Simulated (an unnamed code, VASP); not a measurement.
# Ta15HWC: VASP beside the unnamed code, part 2 of 2

Wanted: the spread between two codes on one cell, functional and k mesh. The cell is taken from a series of runs on this material, whose earlier steps may have relaxed, scaled, displaced or heated it; both programs get it as it stands.

VASP 6.6.1 and the unnamed code.

So far: Starting point; VASP: single point, PBE.

**3. The unnamed code: single point, PBE**

Level of this step: the unnamed code beside VASP: Kohn-Sham DFT, plane waves, PBE (unnamed code).

The unnamed code runs on its default PAW (the set named soft_2) files.

The same cell, functional, mesh and smearing now go to the unnamed code, which takes its cutoff from its data sets.

The input, input.yaml:

```yaml
crystal:
  lattice:
    - [6.62, 0.0, 0.0]
    - [3.31, 4.6810468915, 0.0]
    - [0.0, 0.0, 24.1215703372]
  atoms:
    - { symbol: H, position: [0.2487199273, 0.0, 0.6967382563] }
    - { symbol: C, position: [0.2504623226, 0.0, 0.6508480217] }
    - { symbol: Ta, position: [-0.0112001371, 0.0, 0.6001602092] }
    - { symbol: Ta, position: [0.511436079, 0.0, 0.600248971] }
    - { symbol: W, position: [0.0132494731, 0.4738070962, 0.6001563389] }
    - { symbol: Ta, position: [0.4870565694, 0.5261929038, 0.6001563389] }
    - { symbol: Ta, position: [0.7500440793, 0.4999477729, 0.5053785471] }
    - { symbol: Ta, position: [0.2499918522, 0.5000522271, 0.5053785471] }
    - { symbol: Ta, position: [0.7500376521, 0.0, 0.5038131192] }
    - { symbol: Ta, position: [0.2500493908, 0.0, 0.5047588916] }
    - { symbol: Ta, position: [0.0, 0.0, 0.407955341] }
    - { symbol: Ta, position: [0.5, 0.0, 0.407955341] }
    - { symbol: Ta, position: [0.0, 0.5, 0.407955341] }
    - { symbol: Ta, position: [0.5, 0.5, 0.407955341] }
    - { symbol: Ta, position: [0.75, 0.5, 0.310925031] }
    - { symbol: Ta, position: [0.25, 0.5, 0.310925031] }
    - { symbol: Ta, position: [0.75, 0.0, 0.310925031] }
    - { symbol: Ta, position: [0.25, 0.0, 0.310925031] }
kpoints:
  mp_grid: { grid: [8, 8, 1] }
scf:
  occupations: { method: fermi_dirac, width: 0.05 }
  n_extra_bands: 16
hamiltonian:
  xc: pbe
  pseudopotentials: { kind: paw }
output:
  forces: true
  write_potential: true
  volumetric_format: []
efield:
  axis: 3
  dipole_correction: true
```

On the command line:

```console
> dft run input.yaml --threads 8 --pin off --max-ram 20480MiB --backend cpu --events-out ev --progress --plain --runs-dir out
```

Numbers of over 12 decimals in the logs are rounded to 6 here.

The program printed:

```text
scf.n_extra_bands = 16 over 107 filled bands (N_el = 214.0): the run solves 123 bands
Engine: dft, aarch64-unknown-linux-gnu
Pseudopotentials: kind: paw
Pseudopotential: H, paw, valence charge 1, recommended cutoff 420 eV (normal), H.paw
Pseudopotential: C, paw, valence charge 4, recommended cutoff 420 eV (normal), C.paw
Pseudopotential: Ta, paw, valence charge 13, recommended cutoff 420 eV (normal), Ta.paw
Pseudopotential: W, paw, valence charge 14, recommended cutoff 420 eV (normal), W.paw
Functional definition: PBE
  parameter kappa = 0.804
  parameter beta = 0.066725
  exchange = pbe_x(kappa = kappa, mu = beta*pi^2/3)
  correlation = pbe_c(beta = beta)
Crystal: 18 atoms, lattice volume = 747.492 Å³
Basis set: ecut = 420 eV, 14665 PW (Γ), exchange–correlation on 90×80×324 points (8 copies of the dense FFT grid, shifted against one another)
Bands: 123, of which v1, the nominal top of the filled ones, is band 107 counted from 1 (106 counted from 0)
Symmetry: 1 space group operations
Space group: P1 (ITA 1), of the structure as read, at distance tolerance 9.1e-5 Å
k-points: 34 of 64 (time reversal used)
Non-local potential: H, projectors of the file, l = 0: 2, l = 1: 1
Non-local potential: C, projectors of the file, l = 0: 2, l = 1: 2, l = 2: 1
Non-local potential: Ta, projectors of the file, l = 0: 3, l = 1: 2, l = 2: 2, l = 3: 1
Non-local potential: W, projectors of the file, l = 0: 3, l = 1: 2, l = 2: 2, l = 3: 1
PAW form: soft (Blöchl's): semilocal exchange-correlation on the pseudo side does not see the compensation charge
PAW one-centre angular grid: H, 110 points (default); XC on 64 Gauss nodes
PAW one-centre angular grid: C, 110 points (default); XC on 64 Gauss nodes
PAW one-centre angular grid: Ta, 590 points (default); XC on 64 Gauss nodes
PAW one-centre angular grid: W, 590 points (default); XC on 64 Gauss nodes
Initial density: superposition of atomic densities (neutral atoms: chi_scale 0, normalization atom), corrected by the library's trained network
Initial wavefunctions: pseudopotential atomic-orbital guess
Functional: x = pbe(κ = 0.804, μ = 0.219515), c = pbe(β = 0.066725)
SCF iter   1: F=—  HF=-159626.927850 eV  |F-HF|=—  |Δ(HF+E_count)|=         —  Δρ=5.67e-3  dr2=4.75e0  ethr=1.77e-3  p=0.087 e·Å  D=2.10e-2 V/Å  ΔV_dip=-0.51 eV  dr2_dipole=5.40e-1  V_vac-E_F(+/−)=4.53/5.03 eV  ⟨swp⟩=10.1  Hψ=20840  notcnv=0  defer=30
efield: sawtooth ramp at fractional position 0.9538 (placed from the atoms, in the widest stretch of the axis that holds none; the zero of the levels goes with the place), width 0.1000; the density the first Hamiltonian is built on has a dipole p = 0.087 e·Å; the dipole correction subtracts the counter field D = 2.10e-2 V/Å, which shifts the + side's vacuum level by -0.51 eV against the − side's; the planar-averaged density in the ramp window peaks in size at 5.5e-5 e/Å³
preconditioner: auto → LDOS  [metal: Δε(μ)=0.005 eV  Ē_g=3.620 eV  σ=0.050 eV  W_gap=0.03  n_scr=120 (ndim 8)  ℏωp=12.6 eV  f_vac=0.524  D(μ)=23.01/eV (n_scr^D=170)  β→1.0]
SCF iter   2: F=—  HF=-159626.785918 eV  |F-HF|=—  |Δ(HF+E_count)|=   1.42e-1  Δρ=1.84e-3  dr2=4.21e-2  ethr=1.77e-3  p=0.063 e·Å  D=1.52e-2 V/Å  ΔV_dip=-0.37 eV  dr2_dipole=1.69e-3  V_vac-E_F(+/−)=4.45/4.82 eV  ⟨swp⟩=2.2  Hψ=4983  notcnv=0  defer=62
SCF iter   3: F=—  HF=-159626.787797 eV  |F-HF|=—  |Δ(HF+E_count)|=   1.88e-3  Δρ=6.82e-4  dr2=1.34e-2  ethr=1.97e-5  p=0.063 e·Å  D=1.52e-2 V/Å  ΔV_dip=-0.37 eV  dr2_dipole=1.63e-5  V_vac-E_F(+/−)=4.46/4.83 eV  ⟨swp⟩=2.8  Hψ=7977  notcnv=0  defer=78
SCF iter   4: F=—  HF=-159626.786836 eV  |F-HF|=—  |Δ(HF+E_count)|=   9.61e-4  Δρ=2.32e-4  dr2=1.08e-3  ethr=6.24e-6  p=0.065 e·Å  D=1.58e-2 V/Å  ΔV_dip=-0.38 eV  dr2_dipole=1.35e-5  V_vac-E_F(+/−)=4.44/4.82 eV  ⟨swp⟩=2.0  Hψ=7249  notcnv=0  defer=78
SCF iter   5: F=—  HF=-159626.786731 eV  |F-HF|=—  |Δ(HF+E_count)|=   1.05e-4  Δρ=7.79e-5  dr2=1.29e-4  ethr=5.03e-7  p=0.066 e·Å  D=1.59e-2 V/Å  ΔV_dip=-0.38 eV  dr2_dipole=1.13e-6  V_vac-E_F(+/−)=4.44/4.82 eV  ⟨swp⟩=2.9  Hψ=8007  notcnv=0  defer=78
SCF iter   6: F=—  HF=-159626.786747 eV  |F-HF|=—  |Δ(HF+E_count)|=   1.61e-5  Δρ=2.61e-5  dr2=1.69e-5  ethr=6.01e-8  p=0.067 e·Å  D=1.61e-2 V/Å  ΔV_dip=-0.39 eV  dr2_dipole=9.21e-7  V_vac-E_F(+/−)=4.43/4.82 eV  ⟨swp⟩=2.0  Hψ=6597  notcnv=0  defer=78
SCF iter   7: F=—  HF=-159626.786853 eV  |F-HF|=—  |Δ(HF+E_count)|=   1.06e-4  Δρ=7.84e-6  dr2=1.22e-6  ethr=7.88e-9  p=0.067 e·Å  D=1.62e-2 V/Å  ΔV_dip=-0.39 eV  dr2_dipole=3.29e-8  V_vac-E_F(+/−)=4.43/4.82 eV  ⟨swp⟩=2.6  Hψ=7683  notcnv=0  defer=78
SCF iter   8: F=—  HF=-159626.786854 eV  |F-HF|=—  |Δ(HF+E_count)|=   5.44e-7  Δρ=2.94e-6  dr2=1.98e-7  ethr=4.67e-11  p=0.067 e·Å  D=1.63e-2 V/Å  ΔV_dip=-0.39 eV  dr2_dipole=4.66e-10  V_vac-E_F(+/−)=4.43/4.82 eV  ⟨swp⟩=25.9  Hψ=39893  notcnv=0
[...]
SCF converged after 9 iterations
Free energy (F): -159626.786854 eV
Harris-Foulkes:  -159626.786854 eV  (|F-HF|=5.47e-9)
Internal energy: -159626.598163 eV  (E = F + TS)
E sigma→0 (E₀):  -159626.692508 eV
Entropy (-TS):   -0.188691 eV (-10.483 meV/atom)
Fermi energy:    4.662518 eV
Dipole field:    D = 0.016253 V/Å  (p = 0.067138 e·Å, saw-weighted, corrected)
Work function:   Φ+ = 4.4271 eV   Φ− = 4.8191 eV
Levels:          The Fermi level and band energies are counted from a zero that moves with the ramp; work functions are not
--- Per-component energies (eV) ---
  E_band       = -4628.431197
  E_kinetic    = 6013.767592
  E_local      = -209519.106178  (includes V_loc(G=0)·N_el)
  E_nonlocal   = 251.872707
  E_hartree    = 101897.224155
  E_xc         = -3585.379666
  E_vxc        = -3349.851028  (∫ρ·V_xc dr)
  E_paw        = -134609.150610  (= ΣΔE_a)
  E_vpaw       = -1823.125210  (= ΣTr[D̂ρ^β])
  E_aug_tail   = 0.000754  (compensation charges beyond the density's cutoff)
  E_efield     = 0.000546  (sawtooth field / dipole correction)
  E_vefield    = 3.559719  (∫n·V_field dr)
  E_ewald      = 79924.172538
  E_smearing   = -0.188691  (= −TS)
  E_closure    = -0.000000  (closes the sum)
  Σ components = -159626.786854   (vs F -159626.786854, Δ=0.00e0)
--- Forces (eV/Å), atoms counted from 1 ---
  atom   1  H      0.00751278    -0.00897498    -0.04212183
  atom   2  C     -0.03040779     0.19369456    -0.06779517
  atom   3  Ta    -0.06108229    -0.07769850     0.08080180
  atom   4  Ta     0.08288247    -0.07863781     0.06570545
  atom   5  W     -0.00044353     0.02117231    -0.90699329
  atom   6  Ta    -0.00136925     0.03934687     0.13140830
  atom   7  Ta     0.28633549    -0.07093608     0.40483988
  atom   8  Ta    -0.28407971    -0.08014531     0.40724558
  atom   9  Ta     0.00004440     0.17938568    -0.06383743
  atom  10  Ta    -0.00080467    -0.15438636     0.00533794
  atom  11  Ta    -0.01417543     0.01860154    -0.51934306
  atom  12  Ta     0.01700282     0.01950365    -0.51854695
  atom  13  Ta    -0.00057084    -0.03713652    -0.36238237
  atom  14  Ta    -0.00030784     0.03094403    -0.38516888
  atom  15  Ta     0.00709092    -0.00265261     0.43731895
  atom  16  Ta    -0.00678531    -0.00430101     0.43727179
  atom  17  Ta     0.00001875     0.00659477     0.38660857
  atom  18  Ta    -0.00086040     0.00564870     0.50975150
  max |Σ_I F_I| component: 1.01e-4 eV/Å
--- Band table (eV; the first three rows and the last of 34) ---
  k-point 0: bands = [... 103 lower, 4.7391, 4.8524, 5.0369, 5.1534, 5.1609, 5.2185, 5.7878, 5.8307, ... 12 higher]
  k-point 1: bands = [... 103 lower, 4.7006, 4.8208, 4.9916, 5.1344, 5.2147, 5.2195, 5.4747, 5.5755, ... 12 higher]
  k-point 2: bands = [... 103 lower, 4.5770, 4.8284, 4.8640, 4.9339, 4.9937, 5.1510, 5.1850, 5.2034, ... 12 higher]
  k-point 33: bands = [... 103 lower, 4.2347, 4.2594, 4.3127, 4.3294, 4.3376, 4.3889, 4.6501, 4.8026, ... 12 higher]
```

The job ended after 79 s (8 threads of Arm Neoverse V2, shared host; peak memory 4.7 GiB).

**4. Differences**

Known differences besides the potentials themselves: the data sets hold 214 valence electrons in the unnamed code (on its default PAW (the set named soft_2) files) and 176 in VASP; the cutoff is 420 eV in the unnamed code and 520 eV in VASP. Total energies have different zeros and are not compared.

The two programs side by side:

| quantity | unnamed code | VASP | difference |
| --- | --- | --- | --- |
| work function, lower of the two faces (eV) | 4.43 | 4.43 | 0.00 |
| work function, higher of the two faces (eV) | 4.82 | 4.82 | 0.00 |

Forces on 7 of the 18 atoms, those with the largest forces and the largest differences (eV/Å; atoms numbered as in POSCAR):

| atom | unnamed code x, y, z | VASP x, y, z |
| --- | --- | --- |
| Ta6 | 0.286, -0.071, 0.405 | 0.306, -0.072, 0.439 |
| Ta7 | -0.284, -0.080, 0.407 | -0.303, -0.081, 0.442 |
| Ta10 | -0.014, 0.019, -0.519 | -0.014, 0.019, -0.526 |
| Ta11 | 0.017, 0.020, -0.519 | 0.017, 0.020, -0.526 |
| Ta14 | 0.007, -0.003, 0.437 | 0.007, -0.003, 0.436 |
| Ta17 | -0.001, 0.006, 0.510 | -0.001, 0.005, 0.508 |
| W18 | 0.000, 0.021, -0.907 | 0.000, 0.006, -0.969 |

The forces differ by 13 meV/Å r.m.s., which is 5.1 % of the r.m.s. force of 0.248 eV/Å (both taken over all components). Where the cell holds vacuum, a pressure given here is an average over it and none of the material.

**5. Summary of results**

| Item | Value |
| --- | --- |
| r.m.s. force difference (single point, PBE) | 5.1 % of the r.m.s. force |

What this shows: The r.m.s. force difference is 5.1 % of the r.m.s. force (single point, PBE), beyond the 3 % picked in this series as the mark of a large difference. The data sets hold unlike numbers of valence electrons (214 in the unnamed code and 176 in VASP), so part of the differences may come from the potentials. What causes the difference of the single point, PBE pair stays open here. How closely two codes agree says nothing of how well the functional describes the real material.

[Lines on the potential files, build, host, timing and source positions are cut from VASP's logs without a mark.]

[Logs are printed without paths, hosts, clocks, repeated set-up lines and the standing remarks that a program may print on its own settings, such as how far it seeks lower states.]

[Hosts, paths, dates, database ids (printed as entryN), source tags and the programs' standing remarks are cut or masked in the printed files.]

[VASP runs that did not converge can be left out without a line of their own.]
